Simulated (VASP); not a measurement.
Computed with PBEsol GGA, VASP's PBE PAW potentials (set 64) (plane waves; VASP).

A VASP calculation is set up with these files.

KPOINTS:
```
Automatic mesh
0
Gamma
9 9 5
0 0 0
```

### INCAR
```
# general
SYSTEM =TiSe2
PREC   =Accurate
ENCUT  =400
LREAL  =.FALSE.
LASPH  =.TRUE.

# electronic loop
EDIFF  =1E-6
NELM   =100
ALGO   =Normal
LMAXMIX=4

# smearing
ISMEAR =1
SIGMA  =0.1

# functional
GGA    =PS

# ions
IBRION =2
NSW    =60
ISIF   =3
EDIFFG =-0.02

# output
LWAVE  =.FALSE.
LCHARG =.FALSE.
```

**POSCAR**
```
TiSe2
1
    1.7355841859    -3.0061200573     0.0000000000
    1.7355841859     3.0061200573    -0.0000000000
    0.0000000000     0.0000000000     6.0184413228
Ti Se
1 2
Direct
  0.0000000000   0.0000000000   0.0000000000
  0.3333330000   0.6666670000   0.2570711742
  0.6666670000   0.3333330000   0.7429288258
```

POTCAR, in this order: Ti_sv Se (PBE.64 set). Program: vasp_std.

Output of the run:

OSZICAR:
```
...
DAV:   3    -0.219662379554E+02   -0.16328E+02   -0.15764E+02  2496   0.941E+01
DAV:   4    -0.223823522299E+02   -0.41611E+00   -0.41595E+00  2000   0.152E+01
DAV:   5    -0.223992903652E+02   -0.16938E-01   -0.16937E-01  2544   0.252E+00    0.130E+01
DAV:   6    -0.210104500644E+02    0.13888E+01   -0.43815E+01  2144   0.489E+01    0.106E+01
DAV:   7    -0.197347334003E+02    0.12757E+01   -0.25848E+01  2256   0.339E+01    0.488E+00
DAV:   8    -0.195024477983E+02    0.23229E+00   -0.34598E+00  1976   0.143E+01    0.189E+00
DAV:   9    -0.194598069385E+02    0.42641E-01   -0.39665E-01  1976   0.484E+00    0.375E-01
DAV:  10    -0.194608757775E+02   -0.10688E-02   -0.14545E-02  1792   0.107E+00    0.204E-01
DAV:  11    -0.194608344815E+02    0.41296E-04   -0.12769E-02  2352   0.730E-01    0.145E-01
DAV:  12    -0.194604735989E+02    0.36088E-03   -0.20919E-03  2144   0.309E-01    0.355E-02
DAV:  13    -0.194604736509E+02   -0.51960E-07   -0.46317E-05  1928   0.498E-02    0.172E-02
DAV:  14    -0.194604688595E+02    0.47914E-05   -0.31290E-05  2256   0.369E-02    0.328E-03
DAV:  15    -0.194604687595E+02    0.10003E-06   -0.10399E-06  1024   0.796E-03
   1 F= -.19460469E+02 E0= -.19460485E+02  d E =-.194605E+02
       N       E                     dE             d eps       ncg     rms          rms(c)
DAV:   1    -0.194635576414E+02   -0.30888E-02   -0.11142E-01  1600   0.374E+00    0.317E-01
DAV:   2    -0.194628913264E+02    0.66632E-03   -0.31068E-02  1944   0.134E+00    0.275E-01
DAV:   3    -0.194617129063E+02    0.11784E-02   -0.11981E-02  2096   0.770E-01    0.112E-01
DAV:   4    -0.194614343083E+02    0.27860E-03   -0.12091E-03  2040   0.256E-01    0.231E-02
DAV:   5    -0.194614333547E+02    0.95362E-06   -0.68058E-05  1784   0.672E-02    0.113E-02
DAV:   6    -0.194614335552E+02   -0.20047E-06   -0.50797E-06  2096   0.169E-02
   2 F= -.19461434E+02 E0= -.19461447E+02  d E =-.964796E-03
       N       E                     dE             d eps       ncg     rms          rms(c)
DAV:   1    -0.194645823270E+02   -0.31490E-02   -0.13457E-01  1600   0.411E+00    0.348E-01
DAV:   2    -0.194637510216E+02    0.83131E-03   -0.36820E-02  1928   0.147E+00    0.299E-01
DAV:   3    -0.194623682814E+02    0.13827E-02   -0.14178E-02  2088   0.838E-01    0.124E-01
DAV:   4    -0.194620315092E+02    0.33677E-03   -0.14788E-03  2032   0.284E-01    0.257E-02
DAV:   5    -0.194620304042E+02    0.11049E-05   -0.83536E-05  1768   0.742E-02    0.125E-02
DAV:   6    -0.194620306926E+02   -0.28834E-06   -0.62806E-06  2216   0.187E-02
   3 F= -.19462031E+02 E0= -.19462021E+02  d E =-.156193E-02
       N       E                     dE             d eps       ncg     rms          rms(c)
DAV:   1    -0.194719242604E+02   -0.98939E-02   -0.54007E-01  1600   0.826E+00    0.695E-01
DAV:   2    -0.194685263361E+02    0.33979E-02   -0.14449E-01  1928   0.290E+00    0.599E-01
DAV:   3    -0.194631246819E+02    0.54017E-02   -0.57060E-02  2088   0.168E+00    0.252E-01
DAV:   4    -0.194617437503E+02    0.13809E-02   -0.62816E-03  2032   0.586E-01    0.518E-02
DAV:   5    -0.194617369598E+02    0.67905E-05   -0.35622E-04  1760   0.153E-01    0.254E-02
DAV:   6    -0.194617381379E+02   -0.11781E-05   -0.26725E-05  2416   0.385E-02    0.151E-02
DAV:   7    -0.194617377277E+02    0.41020E-06   -0.82262E-06  2016   0.225E-02
   4 F= -.19461738E+02 E0= -.19461656E+02  d E =-.126897E-02
       N       E                     dE             d eps       ncg     rms          rms(c)
DAV:   1    -0.194668607559E+02   -0.51226E-02   -0.24390E-01  1600   0.553E+00    0.478E-01
DAV:   2    -0.194654901484E+02    0.13706E-02   -0.71734E-02  1984   0.205E+00    0.409E-01
DAV:   3    -0.194627381151E+02    0.27520E-02   -0.26304E-02  2096   0.115E+00    0.164E-01
DAV:   4    -0.194621540853E+02    0.58403E-03   -0.23589E-03  2000   0.354E-01    0.332E-02
DAV:   5    -0.194621532602E+02    0.82506E-06   -0.14104E-04  1864   0.948E-02    0.175E-02
DAV:   6    -0.194621529952E+02    0.26498E-06   -0.11523E-05  2280   0.272E-02    0.944E-03
DAV:   7    -0.194621524740E+02    0.52120E-06   -0.37930E-06  1736   0.149E-02
   5 F= -.19462152E+02 E0= -.19462121E+02  d E =-.168371E-02
       N       E                     dE             d eps       ncg     rms          rms(c)
DAV:   1    -0.194662354466E+02   -0.40825E-02   -0.16567E-01  1776   0.387E+00    0.483E-01
DAV:   2    -0.194657868142E+02    0.44863E-03   -0.72337E-02  2040   0.219E+00    0.356E-01
DAV:   3    -0.194631719814E+02    0.26148E-02   -0.27357E-02  2080   0.111E+00    0.115E-01
DAV:   4    -0.194629411301E+02    0.23085E-03   -0.20073E-03  2224   0.376E-01    0.468E-02
DAV:   5    -0.194629655839E+02   -0.24454E-04   -0.11818E-04  2008   0.902E-02    0.224E-02
DAV:   6    -0.194629816753E+02   -0.16091E-04   -0.41231E-05  2584   0.299E-02    0.104E-02
DAV:   7    -0.194629838285E+02   -0.21532E-05   -0.36267E-06  1656   0.160E-02    0.188E-03
DAV:   8    -0.194629837175E+02    0.11102E-06   -0.58222E-07   840   0.567E-03
   6 F= -.19462984E+02 E0= -.19462948E+02  d E =-.831243E-03
       N       E                     dE             d eps       ncg     rms          rms(c)
DAV:   1    -0.194886893543E+02   -0.25706E-01   -0.12782E+00  1776   0.108E+01    0.133E+00
DAV:   2    -0.194852205394E+02    0.34688E-02   -0.53563E-01  2048   0.595E+00    0.101E+00
DAV:   3    -0.194655970870E+02    0.19623E-01   -0.22008E-01  2096   0.311E+00    0.346E-01
DAV:   4    -0.194635269422E+02    0.20701E-02   -0.18742E-02  2240   0.115E+00    0.137E-01
DAV:   5    -0.194637101756E+02   -0.18323E-03   -0.10968E-03  1992   0.280E-01    0.609E-02
DAV:   6    -0.194638283549E+02   -0.11818E-03   -0.30878E-04  2512   0.831E-02    0.315E-02
DAV:   7    -0.194638420753E+02   -0.13720E-04   -0.37363E-05  1912   0.499E-02    0.457E-03
DAV:   8    -0.194638422306E+02   -0.15526E-06   -0.61945E-06  2216   0.160E-02
   7 F= -.19463842E+02 E0= -.19463781E+02  d E =-.168976E-02
       N       E                     dE             d eps       ncg     rms          rms(c)
DAV:   1    -0.194884646013E+02   -0.24623E-01   -0.59595E-01  1864   0.938E+00    0.138E+00
DAV:   2    -0.194818185629E+02    0.66460E-02   -0.43851E-01  2048   0.562E+00    0.887E-01
DAV:   3    -0.194645176330E+02    0.17301E-01   -0.19333E-01  2136   0.284E+00    0.346E-01
DAV:   4    -0.194625761306E+02    0.19415E-02   -0.16017E-02  1824   0.113E+00    0.919E-02
DAV:   5    -0.194628400946E+02   -0.26396E-03   -0.11563E-03  2064   0.248E-01    0.550E-02
DAV:   6    -0.194629556770E+02   -0.11558E-03   -0.20795E-04  2736   0.607E-02    0.423E-02
DAV:   7    -0.194630141879E+02   -0.58511E-04   -0.75186E-05  1936   0.710E-02    0.920E-03
DAV:   8    -0.194630163174E+02   -0.21295E-05   -0.40819E-05  2008   0.348E-02    0.702E-03
DAV:   9    -0.194630168882E+02   -0.57081E-06   -0.30972E-06  1600   0.128E-02
   8 F= -.19463017E+02 E0= -.19462941E+02  d E =0.825342E-03
       N       E                     dE             d eps       ncg     rms          rms(c)
DAV:   1    -0.194799213298E+02   -0.16905E-01   -0.36763E-01  1864   0.738E+00    0.112E+00
DAV:   2    -0.194780925973E+02    0.18287E-02   -0.32817E-01  2088   0.475E+00    0.732E-01
DAV:   3    -0.194644892077E+02    0.13603E-01   -0.12277E-01  2168   0.229E+00    0.222E-01
DAV:   4    -0.194636805480E+02    0.80866E-03   -0.63142E-03  1688   0.706E-01    0.580E-02
DAV:   5    -0.194638262687E+02   -0.14572E-03   -0.76084E-04  2240   0.158E-01    0.513E-02
DAV:   6    -0.194638838821E+02   -0.57613E-04   -0.12784E-04  2544   0.670E-02    0.328E-02
DAV:   7    -0.194639133052E+02   -0.29423E-04   -0.48569E-05  2336   0.416E-02    0.113E-02
DAV:   8    -0.194639127309E+02    0.57425E-06   -0.29217E-05  1984   0.249E-02    0.509E-03
DAV:   9    -0.194639126415E+02    0.89393E-07   -0.10408E-06   984   0.887E-03
   9 F= -.19463913E+02 E0= -.19463849E+02  d E =-.704110E-04
```

**OUTCAR**
```
------------------------ aborting loop because EDIFF is reached ----------------------------------------
  FORCE on cell =-STRESS in cart. coord.  units (eV):
  Direction    XX          YY          ZZ          XY          YZ          ZX
  --------------------------------------------------------------------------------------
  Total       -0.0090539     -0.0090539      0.0037193     -0.0000000      0.0000000     -0.0000000
  in kB       -0.2348771     -0.2348771      0.0964865     -0.0000000      0.0000000     -0.0000000
  external PRESSURE =      -0.1244226 kB  Pullay stress =       0.0000000 kB
  volume of cell :       61.76
      direct lattice vectors                 reciprocal lattice vectors
     1.738715036 -3.011542849 -0.000000000     0.287568687 -0.166027855  0.000000000
     1.738715036  3.011542849 -0.000000000     0.287568687  0.166027855 -0.000000000
     0.000000000  0.000000000  5.897379944     0.000000000  0.000000000  0.169566826
  FREE ENERGIE OF THE ION-ELECTRON SYSTEM (eV)
  ---------------------------------------------------
  free  energy   TOTEN  =       -19.4639126415 eV

  energy  without entropy=      -19.4637222545  energy(sigma->0) =      -19.46384918

 reached required accuracy - stopping structural energy minimisation
```
(Selected blocks of OUTCAR.)

### CONTCAR
```
TiSe2
   1.00000000000000
     1.7387150359207075   -3.0115428489589298   -0.0000000000000000
     1.7387150359207075    3.0115428489589298   -0.0000000000000000
     0.0000000000000000    0.0000000000000000    5.8973799444329487
  Ti              Se
     1     2
Direct
     0.0000000000000000    0.0000000000000000    0.0000000000000000
     0.3333330000000032    0.6666669999999968    0.2619488642978912
     0.6666669999999968    0.3333330000000032    0.7380511357021089
```

Without a dispersion term in the relaxation, distances and binding between the weakly bound layers, chains or molecules are unreliable, and so is what depends on them.

The compound is TiSe2 in the 1T layered structure. This run relaxes it. Symmetry was kept, so distortions that lower it aren't found. The start is the result of an earlier pass.
